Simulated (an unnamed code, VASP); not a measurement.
## One calculation of Be2B3, two programs

INCAR

```
SYSTEM = Be2B3
ALGO = Fast ; EDIFF = 1E-6
EDIFFG = -0.04 ; ENCUT = 600
GGA = PE ; IBRION = 2
ISIF = 3 ; ISMEAR = 0
LASPH = .TRUE. ; LCHARG = .FALSE.
LREAL = .FALSE. ; LWAVE = .FALSE.
NELM = 80 ; NSW = 90
PREC = Accurate ; SIGMA = 0.1
```

Contents of KPOINTS:

```
k-points
0
G
  6 6 6
  0 0 0
```

File POSCAR:

```
Be2B3
1.0
    3.2902913100      0.0000000000      0.0000000000
   -1.6451456600      2.8494758600      0.0000000000
    0.0000000000      0.0000000000      3.3767583500
Be B
2 3
Direct
    0.0000000000      0.0000000000      0.2621064100
    0.0000000000      0.0000000000      0.7378935900
    0.5000000000      0.0000000000      0.5000000000
    0.0000000000      0.5000000000      0.5000000000
    0.5000000000      0.5000000000      0.5000000000
```

Input for the unnamed code:

```yaml
crystal:
  lattice:
    - [3.29029131, 0.0, 0.0]
    - [-1.64514566, 2.84947586, 0.0]
    - [0.0, 0.0, 3.37675835]
  atoms:
    - { symbol: Be, position: [0.0, 0.0, 0.26210641] }
    - { symbol: Be, position: [0.0, 0.0, 0.73789359] }
    - { symbol: B, position: [0.5, 0.0, 0.5] }
    - { symbol: B, position: [0.0, 0.5, 0.5] }
    - { symbol: B, position: [0.5, 0.5, 0.5] }
basis:
  ecutwfc: 420
kpoints:
  mp_grid: { grid: [6, 6, 6] }
hamiltonian:
  xc: pbe
scf:
  occupations: { method: gaussian, width: 0.1 }
  lower_state_search: "off"
output:
  forces: true
  stress: true
  eigenvalues: true
relax:
  adjacent_minimum: "off"
  f_tol: 0.04
  max_steps: 70
  cell: { stress_tol: 0.4 }
```

Alike in both runs: task relaxation of cell and atoms; functional PBE; k mesh 6 × 6 × 6; occupations gaussian, width 0.1 eV; no spin polarisation.

|  | VASP | unnamed code |
| --- | --- | --- |
| version | VASP 6.6.1 | unnamed code |
| potentials or method | VASP PAW PBE potentials, release 64 (Be, B) | scalar-relativistic, plane waves, PAW |
| plane-wave cutoff (eV) | 600 | 420 |
| valence electrons in the cell | 13 | 13 |

```csv
,VASP,unnamed code,unnamed code less VASP
"gap on the k mesh at the Fermi level, each at its own relaxed structure (eV)",none,none,-
relaxed volume (Å³/atom),9.12,9.12,-0.004
relaxed cell length with the largest relative difference (Å),4.468,4.479,+0.0110
energy change over the relaxation (meV/atom),-566,-564,+2.6
```

A gap of «none» marks a metal or a gap that the smearing closes.

Caveats: the k mesh is coarse (spacing up to 0.37 Å⁻¹), so the values aren't converged; the volume moved by over 15 %.

Cost of the runs:

- unnamed code: 12 s of wall time on 1 thread of an Arm Neoverse V2, started by `dft run input.yaml --threads 1 --pin off --max-ram 2048MiB --backend cpu --events-out ev --progress --plain --runs-dir out`.

Each run was timed once on a shared host, so it is rough. The unnamed code's time covers its whole relaxation, of 13 steps. The unnamed code was a development build.
